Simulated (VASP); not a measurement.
# GdY with LDA: from relaxation to properties

Aim: relax GdY, then compute properties on the relaxed cell. The steps: relaxing cell and atoms (LDA), second relaxation, density, ELF and potential (LDA), band structure (LDA), density of states (LDA), band structure (LDA + SOC), elastic tensor by finite strains (LDA) and independent-particle dielectric function (LDA). The cell is invented: it takes the structure of COD entry 1537612, YSb (space group 225 there), with some of its atoms replaced by other elements, volume scaled by an estimate. It may not be a known or stable phase.

Method: LDA, spin-polarised from a ferromagnetic start (one magnetic atom a cell); plane waves and PAW (Gd, Y_sv), in the first sound run; inputs show where later runs differ, in VASP 6.6.1.

## (1) The starting structure

Before any relaxation, the start is as follows. It takes space group Fm-3m (No. 225, cubic). Conventional cell: a = 5.831 Å, b = 5.831 Å, c = 5.831 Å, α = 90.00°, β = 90.00°, γ = 90.00°. Nearest to Gd lie 6 Y at 2.92 Å. Nearest to Y lie 6 Gd at 2.92 Å. It derives from YSb. it takes the structure of COD entry 1537612, YSb (space group 225 there), with some of its atoms replaced by other elements, volume scaled by an estimate. Farther neighbours are not listed.

Coordinates:

```xyz
2
Lattice="0.0000 2.9153 2.9153 2.9153 0.0000 2.9153 2.9153 2.9153 0.0000" Properties=species:S:1:pos:R:3 pbc="T T T"
Gd    0.0000    0.0000    0.0000
Y     2.9153    2.9153    2.9153
```

## (2) Relaxing cell and atoms (LDA)

Properties are meant for the cell that this level of theory prefers, so cell and atoms are relaxed first (ISIF = 3) until forces and stress are small; EDIFFG sets the threshold. LDA, the lowest rung, knows the local density alone.

File INCAR:

```
SYSTEM = GdY
PREC = Accurate
ENCUT = 450
EDIFF = 1E-06
NELM = 100
ISMEAR = 1
SIGMA = 0.2
LREAL = .FALSE.
ALGO = Normal
GGA = CA
ISPIN = 2
MAGMOM = 7 0
LMAXMIX = 6
LORBIT = 11
LWAVE = .FALSE.
LCHARG = .FALSE.
IBRION = 2
NSW = 60
ISIF = 3
EDIFFG = -0.01
```

File POSCAR:

```
GdY
1.0
    0.0000000000      2.9153210000      2.9153210000
    2.9153210000      0.0000000000      2.9153210000
    2.9153210000      2.9153210000      0.0000000000
Gd Y
1 1
Direct
    0.0000000000      0.0000000000      0.0000000000
    0.5000000000      0.5000000000      0.5000000000
```

File KPOINTS:

```
Automatic mesh
0
Gamma
6 6 6
0 0 0
```

The projector-augmented-wave data sets are Gd and Y_sv (PBE family, release 64).

Started as:

```bash
$ mpirun -np 1 vasp_std
```

The program printed:

```text
[banner, memory and clock lines left out]
running    1 mpi-ranks, on    1 nodes
 distrk:  each k-point on    1 cores,    1 groups
 distr:  one band on    1 cores,    1 groups

 POSCAR found type information on POSCAR GdY
 POSCAR found :  2 types and       2 ions
|                                                                             |
|               ----> ADVICE to this user running VASP <----                  |
|                                                                             |
|     You enforced a specific xc type in the INCAR file but a different       |
|     [... a line on the potential file left out ...]
|     I HOPE YOU KNOW WHAT YOU ARE DOING!                                     |
|                                                                             |

 LDA part: xc-table for (Slater(with rela. corr.)+CA(PZ))
 , standard interpolation
 POSCAR, INCAR and KPOINTS ok, starting setup
 FFT: planning ... GRIDC
 FFT: planning ... GRID_SOFT
 FFT: planning ... GRID
 WAVECAR not read
 entering main loop
       N       E                     dE             d eps       ncg     rms          rms(c)
DAV:   1     0.156913882285E+03    0.15691E+03   -0.10868E+04  1950   0.542E+03
DAV:   2     0.598751873998E+01   -0.15093E+03   -0.13880E+03  2038   0.494E+02
DAV:   3    -0.131360950578E+02   -0.19124E+02   -0.18275E+02  2336   0.114E+02
DAV:   4    -0.156809132657E+02   -0.25448E+01   -0.25134E+01  2738   0.332E+01
DAV:   5    -0.158538185278E+02   -0.17291E+00   -0.17208E+00  2320   0.854E+00    0.439E+01
DAV:   6    -0.218852941814E+02   -0.60315E+01   -0.28762E+01  1720   0.180E+02    0.992E+01
DAV:   7    -0.174030575464E+02    0.44822E+01   -0.28115E+01  1922   0.947E+01    0.278E+01
DAV:   8    -0.169408412877E+02    0.46222E+00   -0.20703E+00  1890   0.601E+01    0.226E+01
DAV:   9    -0.201186937823E+02   -0.31779E+01   -0.11946E+01  1772   0.582E+01    0.626E+01
DAV:  10    -0.169831474311E+02    0.31355E+01   -0.93964E+00  1892   0.537E+01    0.767E+00
DAV:  11    -0.170326971829E+02   -0.49550E-01   -0.42415E-01  2492   0.399E+00    0.232E+01
DAV:  12    -0.170271441258E+02    0.55531E-02   -0.13238E-02  2540   0.143E+00    0.203E+01
DAV:  13    -0.170257690081E+02    0.13751E-02   -0.20017E-03  2440   0.455E-01    0.199E+01
DAV:  14    -0.170190368452E+02    0.67322E-02   -0.11927E-02  1902   0.314E+00    0.161E+01
DAV:  15    -0.170215408018E+02   -0.25040E-02   -0.26079E-02  2104   0.410E+00    0.833E+00
DAV:  16    -0.170498725905E+02   -0.28332E-01   -0.41355E-02  2616   0.411E+00    0.680E+00
DAV:  17    -0.170247450752E+02    0.25128E-01   -0.25493E-02  2194   0.360E+00    0.299E+00
DAV:  18    -0.170232161106E+02    0.15290E-02   -0.28708E-03  2304   0.783E-01    0.377E+00
DAV:  19    -0.170180751635E+02    0.51409E-02   -0.44899E-03  2082   0.174E+00    0.189E+00
DAV:  20    -0.170170871785E+02    0.98798E-03   -0.13426E-03  2480   0.654E-01    0.113E+00
DAV:  21    -0.170170404664E+02    0.46712E-04   -0.27938E-04  2430   0.192E-01    0.110E+00
DAV:  22    -0.170164392854E+02    0.60118E-03   -0.32353E-04  2194   0.498E-01    0.646E-01
DAV:  23    -0.170160373335E+02    0.40195E-03   -0.55682E-04  2074   0.575E-01    0.214E-01
DAV:  24    -0.170159600291E+02    0.77304E-04   -0.30444E-04  2580   0.363E-01    0.252E-01
DAV:  25    -0.170159696530E+02   -0.96239E-05   -0.87016E-05  2194   0.417E-02    0.278E-01
DAV:  26    -0.170159662002E+02    0.34528E-05   -0.44440E-06  1754   0.408E-02    0.296E-01
DAV:  27    -0.170159689775E+02   -0.27772E-05   -0.14346E-06  1202   0.294E-02    0.220E-01
DAV:  28    -0.170159663618E+02    0.26157E-05   -0.66957E-06  1724   0.442E-02    0.108E-01
DAV:  29    -0.170159623946E+02    0.39671E-05   -0.12727E-05  1810   0.937E-02    0.764E-02
DAV:  30    -0.170159618458E+02    0.54883E-06   -0.11694E-06  1054   0.270E-02
   1 F= -.17015962E+02 E0= -.17015176E+02  d E =-.170160E+02  mag=     7.5091
 curvature:   0.00 expect dE= 0.000E+00 dE for cont linesearch  0.000E+00
 trial: gam= 0.00000 g(F)=  0.161E-59 g(S)=  0.526E+00 ort = 0.000E+00 (trialstep = 0.100E+01)
 search vector abs. value=  0.526E+00
 bond charge predicted
       N       E                     dE             d eps       ncg     rms          rms(c)
DAV:   1    -0.867107786369E+02   -0.69695E+02   -0.38131E+02  1922   0.263E+02    0.434E+02
DAV:   2    -0.302838403381E+03   -0.21613E+03   -0.38400E+03  2096   0.398E+02    0.250E+02
DAV:   3    -0.130990446789E+02    0.28974E+03   -0.81899E+02  1958   0.142E+02    0.889E+02
DAV:   4    -0.920942202441E+01    0.38896E+01   -0.30574E+02  1894   0.115E+02    0.321E+02
DAV:   5    -0.804714537423E+02   -0.71262E+02   -0.37583E+02  1566   0.407E+02    0.934E+02
DAV:   6    -0.144799442975E+02    0.65992E+02   -0.20284E+02  2260   0.121E+02    0.152E+02
DAV:   7    -0.239774082835E+02   -0.94975E+01   -0.18993E+01  2672   0.800E+01    0.185E+02
DAV:   8    -0.179477569977E+02    0.60297E+01   -0.11392E+01  1992   0.716E+01    0.206E+02
DAV:   9    -0.183114566913E+02   -0.36370E+00   -0.32692E+00  2564   0.293E+01    0.199E+02
DAV:  10    -0.175039310679E+02    0.80753E+00   -0.69706E+00  1902   0.595E+01    0.144E+02
DAV:  11    -0.164066344996E+02    0.10973E+01   -0.11625E+00  2436   0.146E+01    0.148E+02
DAV:  12    -0.164045493844E+02    0.20851E-02   -0.68796E-02  2296   0.185E+00    0.152E+02
DAV:  13    -0.161948616267E+02    0.20969E+00   -0.10128E-02  2346   0.223E+00    0.150E+02
DAV:  14    -0.162340428851E+02   -0.39181E-01   -0.34366E-01  1888   0.884E+00    0.131E+02
DAV:  15    -0.165980393452E+02   -0.36400E+00   -0.24784E-02  2432   0.297E+00    0.140E+02
DAV:  16    -0.163280877458E+02    0.26995E+00   -0.22316E-01  2066   0.855E+00    0.156E+02
DAV:  17    -0.163620536551E+02   -0.33966E-01   -0.19066E-02  2356   0.131E+00    0.162E+02
DAV:  18    -0.164795777136E+02   -0.11752E+00   -0.55202E-03  2370   0.147E+00    0.165E+02
DAV:  19    -0.159641975971E+02    0.51538E+00   -0.62109E-02  2258   0.448E+00    0.138E+02
DAV:  20    -0.167643293480E+02   -0.80013E+00   -0.84476E-01  1832   0.122E+01    0.117E+02
DAV:  21    -0.160114672806E+02    0.75286E+00   -0.43644E-01  1978   0.993E+00    0.123E+02
DAV:  22    -0.160667818364E+02   -0.55315E-01   -0.53075E-02  2316   0.313E+00    0.120E+02
DAV:  23    -0.161067243089E+02   -0.39942E-01   -0.91032E-02  2232   0.611E+00    0.124E+02
DAV:  24    -0.141674248491E+02    0.19393E+01   -0.17774E+00  2276   0.232E+01    0.348E+01
DAV:  25    -0.151474039160E+02   -0.97998E+00   -0.45542E+00  1908   0.356E+01    0.220E+01
DAV:  26    -0.150820216163E+02    0.65382E-01   -0.28713E+00  2038   0.224E+01    0.525E+01
DAV:  27    -0.160650236434E+02   -0.98300E+00   -0.21288E-01  2272   0.148E+01    0.425E+01
DAV:  28    -0.165767572701E+02   -0.51173E+00   -0.14627E-01  2292   0.829E+00    0.325E+01
DAV:  29    -0.170443382544E+02   -0.46758E+00   -0.49181E-01  2300   0.101E+01    0.181E+01
DAV:  30    -0.171614020834E+02   -0.11706E+00   -0.12959E-01  2308   0.498E+00    0.176E+01
[...]
DAV:  40    -0.172466951706E+02    0.12575E-03   -0.38011E-04  2172   0.362E-01    0.734E-01
DAV:  41    -0.172466990588E+02   -0.38882E-05   -0.38340E-05  2492   0.308E-02    0.769E-01
DAV:  42    -0.172466721720E+02    0.26887E-04   -0.10465E-05  1842   0.670E-02    0.693E-01
DAV:  43    -0.172466805883E+02   -0.84163E-05   -0.16431E-04  2134   0.220E-01    0.826E-01
DAV:  44    -0.172466458390E+02    0.34749E-04   -0.25643E-04  2136   0.287E-01    0.314E-01
DAV:  45    -0.172467518731E+02   -0.10603E-03   -0.13355E-04  2402   0.132E-01    0.652E-01
DAV:  46    -0.172467176028E+02    0.34270E-04   -0.13610E-04  2158   0.240E-01    0.113E+00
DAV:  47    -0.172466728828E+02    0.44720E-04   -0.54685E-05  2052   0.128E-01    0.125E+00
DAV:  48    -0.172466817739E+02   -0.88911E-05   -0.50730E-05  2286   0.127E-01    0.114E+00
DAV:  49    -0.172466767569E+02    0.50170E-05   -0.49449E-05  2432   0.684E-02    0.746E-01
DAV:  50    -0.172466820066E+02   -0.52497E-05   -0.14752E-05  2168   0.480E-02    0.480E-01
DAV:  51    -0.172466827157E+02   -0.70907E-06   -0.46960E-06  1884   0.358E-02
   2 F= -.17246683E+02 E0= -.17252293E+02  d E =-.230721E+00  mag=    -7.7385
 trial-energy change:   -0.230721  1 .order   -0.261510   -0.526124    0.003103
 step:   0.9910(harm=  0.9941)  dis= 0.00000  next Energy=   -17.246697 (dE=-0.231E+00)
 reached required accuracy - stopping structural energy minimisation
```

It took 5.8 min on 1 MPI rank of AMD EPYC 7R43, shared host; peak memory 0.17 GiB.

Lines that name or quote the potential files are left out of all logs, and their timing lines are given in words.

Parts of OUTCAR (step 2):

```text
ion  position               nearest neighbor table
   1  0.000  0.000  0.000-   2 2.92   2 2.92   2 2.92   2 2.92   2 2.92   2 2.92
   2  0.500  0.500  0.500-   1 2.92   1 2.92   1 2.92   1 2.92   1 2.92   1 2.92

  LATTYP: Found a face centered cubic cell.
 ALAT       =     5.8306420000

 Subroutine GETGRP returns: Found 48 space group operations
 (whereof 48 operations were pure point group operations)

The static configuration has the point symmetry O_h .

 Found     16 irreducible k-points:

   k-points           NKPTS =     16   k-points in BZ     NKDIM =     16   number of bands    NBANDS=     22

   dimension x,y,z NGX =    30 NGY =   30 NGZ =   30
   dimension x,y,z NGXF=    60 NGYF=   60 NGZF=   60

   ENCUT  =  450.0 eV  33.07 Ry    5.75 a.u.   7.13  7.13  7.13*2*pi/ulx,y,z

   NELECT =      29.0000    total number of electrons

 k-points in reciprocal lattice and weights: Automatic mesh
   0.00000000  0.00000000  0.00000000       0.005
   0.16666667  0.00000000  0.00000000       0.037
   0.33333333  0.00000000  0.00000000       0.037
   0.50000000  0.00000000  0.00000000       0.019
   0.16666667  0.16666667  0.00000000       0.028
   0.33333333  0.16666667  0.00000000       0.111
   0.50000000  0.16666667  0.00000000       0.111
  -0.33333333  0.16666667  0.00000000       0.111
  -0.16666667  0.16666667  0.00000000       0.056
[...]
-0.33333333  0.33333333  0.16666667       0.111
  -0.33333333  0.50000000  0.16666667       0.056

 average (electrostatic) potential at core
       1 -42.1244       2 -36.9924

 E-fermi :   3.1172

 spin component 1
 k-point     1 :       0.0000    0.0000    0.0000
  band No.  band energies     occupation
    ...
     10       2.4578      1.00002
     11       2.4578      1.00002
     12       2.4578      1.00002
     13       2.5842      1.00054
     14       2.5842      1.00054
     15       3.4607     -0.01780
     16       3.5348     -0.00596
     17       3.5348     -0.00596
     18       3.5348     -0.00596
     19       3.5926     -0.00197
    ...

 k-point     2 :       0.1667    0.0000    0.0000
  band No.  band energies     occupation
    ...
     10       2.3218      1.00000
     11       2.7303      1.00981
     12       2.7303      1.00981
     13       2.8874      1.03449
     14       2.8874      1.03449
     15       3.5169     -0.00804
     16       3.5602     -0.00376
     17       3.5703     -0.00310
     18       3.5703     -0.00310
     19       3.5940     -0.00192
    ...

 k-point     3 :       0.3333    0.0000    0.0000
  band No.  band energies     occupation
    ...
      6     -17.0678      1.00000
      7     -16.9946      1.00000
      8     -16.9946      1.00000
      9       0.6539      1.00000
     10       2.2328      1.00000
     11       3.1812      0.24394
     12       3.1813      0.24384
     13       3.3525     -0.03507
     14       3.3525     -0.03507
     15       3.4883     -0.01239
    ...

 k-point     4 :       0.5000    0.0000    0.0000
  band No.  band energies     occupation
    ...
      6     -17.1275      1.00000
      7     -17.0318      1.00000
      8     -17.0318      1.00000
      9       1.8248      1.00000
     10       2.0623      1.00000
     11       3.2829      0.00303
     12       3.2830      0.00299
     13       3.4137     -0.02843
     14       3.4137     -0.02843
     15       3.4279     -0.02523
    ...

 k-point     5 :       0.1667    0.1667    0.0000
  band No.  band energies     occupation
    ...
      9      -0.5510      1.00000
     10       1.9467      1.00000
     11       2.7609      1.01515
     12       2.9829      0.94967
     13       2.9829      0.94965
     14       3.1719      0.27803
     15       3.5460     -0.00489
     16       3.5460     -0.00489
     17       3.5494     -0.00460
     18       3.5934     -0.00194
    ...

 k-point     6 :       0.3333    0.1667    0.0000
  band No.  band energies     occupation
    ...
      6     -17.0616      1.00000
      7     -16.9241      1.00000
      8     -16.9116      1.00000
      9       0.4148      1.00000
     10       1.7842      1.00000
     11       3.1494      0.36579
     12       3.2557      0.04288
     13       3.3087     -0.02009
     14       3.4196     -0.02713
     15       3.5285     -0.00664
    ...

  Total       -0.0159011     -0.0159011     -0.0159011      0.0000000      0.0000000      0.0000000
  in kB       -0.4255490     -0.4255490     -0.4255490      0.0000000      0.0000000      0.0000000
  external PRESSURE =      -0.4255490 kB  Pullay stress =       0.0000000 kB

  energy-cutoff  :      450.00
  volume of cell :       59.87
      direct lattice vectors                 reciprocal lattice vectors
    -0.000000000  3.104934918  3.104934918    -0.161033971  0.161033971  0.161033971
     3.104934918 -0.000000000  3.104934918     0.161033971 -0.161033971  0.161033971
     3.104934918  3.104934918 -0.000000000     0.161033971  0.161033971 -0.161033971

 POSITION                                       TOTAL-FORCE (eV/Angst)
 -----------------------------------------------------------------------------------
      3.10493     -0.00000      3.10493         0.000000     -0.000000     -0.000000
      3.10493      3.10493      3.10493         0.000000      0.000000      0.000000
 -----------------------------------------------------------------------------------
    total drift:                                0.000000      0.000000      0.000000

  FREE ENERGIE OF THE ION-ELECTRON SYSTEM (eV)
  ---------------------------------------------------
  free  energy   TOTEN  =       -17.2466827157 eV

  energy  without entropy=      -17.2635136348  energy(sigma->0) =      -17.25229302

 reached required accuracy - stopping structural energy minimisation

 total charge
# of ion       s       p       d       f       tot
--------------------------------------------------
    1        2.075   5.496   0.721   7.027  15.320
    2        2.294   6.156   1.238   0.015   9.702
--------------------------------------------------
tot          4.369  11.652   1.959   7.042  25.022

 magnetization (x)
# of ion       s       p       d       f       tot
--------------------------------------------------
    1       -0.015   0.051  -0.254  -6.741  -6.960
    2       -0.033  -0.046  -0.218  -0.003  -0.300
--------------------------------------------------
tot         -0.048   0.005  -0.472  -6.744  -7.260

[... 6 further parts left out ...]
```

CONTCAR:

```
GdY
   1.00000000000000
    -0.0000000000000000    3.1049349179035803    3.1049349179035803
     3.1049349179035803   -0.0000000000000000    3.1049349179035803
     3.1049349179035803    3.1049349179035803   -0.0000000000000000
  Gd              Y
     1     1
Direct
     0.0000000000000000    1.0000000000000000    0.0000000000000000
     0.5000000000000000    0.5000000000000000    0.5000000000000000
```

The cell holds one magnetic atom, so no antiferromagnetic order fits into it. The k-mesh is coarse for a metal. Without U or exact exchange the f electrons of Gd come out too delocalised, which can shrink the cell and pin f bands at the Fermi level. The PAW data sets were made with PBE, a small mismatch for LDA. After so large a change of volume the plane waves of the start cell no longer fit, so the final stress carries a basis-set error. The run keeps the 48 symmetry operations of its start, so it cannot find a distortion of lower symmetry.

Relaxation path:

| step | energy less that of the first step (eV) | largest force (eV/Å) | pressure (GPa) | volume (Å³) |
| --- | --- | --- | --- | --- |
| 1 | 0.0000 | 0.0000 | 8.72 | 49.56 |
| 2 | -0.2307 | 0.0000 | -0.04 | 59.87 |

```
conventional cell, symmetrised  before  after   change
                         a (Å)   5.831  6.210   +6.5 %
                         b (Å)   5.831  6.210   +6.5 %
                         c (Å)   5.831  6.210   +6.5 %
              volume (Å³/atom)   24.78  29.93  +20.8 %
```

Final coordinates:

```cif
data_structure
_symmetry_space_group_name_H-M 'P 1'
_symmetry_Int_Tables_number 1
_cell_length_a 4.3910
_cell_length_b 4.3910
_cell_length_c 4.3910
_cell_angle_alpha 60.000
_cell_angle_beta 60.000
_cell_angle_gamma 60.000
_cell_volume 59.87
loop_
_atom_site_label
_atom_site_type_symbol
_atom_site_fract_x
_atom_site_fract_y
_atom_site_fract_z
_atom_site_occupancy
Gd1 Gd 0.00000 0.00000 0.00000 1
Y2 Y 0.50000 0.50000 0.50000 1
```

This step gave:

```
electrons                                         : 29
bands                                             : 22
irreducible k-points                              : 16
symmetry operations                               : 48
free energy (TOTEN)                               : -17.25 eV
energy at zero smearing                           : -17.25 eV
Fermi energy                                      : 3.117 eV
pressure                                          : -0.04255 GPa
moment of the cell, from the last line of the log : -7.739 μB
metallic                                          : yes
SCF cycles over all ionic steps                   : 81
```

Spin moment in the PAW sphere by atom:

```
atom  spin moment in the PAW sphere (μB)
 Gd1                               -6.96
  Y2                               -0.30
```

It ends with forces that vanish by symmetry and a pressure of -0.04 GPa.

[end of part 1 of 5]

[Lines on the potential files, build, host, timing and source positions are cut from VASP's logs without a mark.]

[Logs are printed without paths, hosts, clocks, repeated set-up lines and the standing remarks that a program may print on its own settings, such as how far it seeks lower states.]

[Hosts, paths, dates, database ids (printed as entryN), source tags and the programs' standing remarks are cut or masked in the printed files.]

[A measured line is paired with the nearest computed mode of its activity, which favours agreement.]

[In band tables of VASP the shares of atoms and orbitals are scaled to a sum of 1 inside the atoms' spheres.]
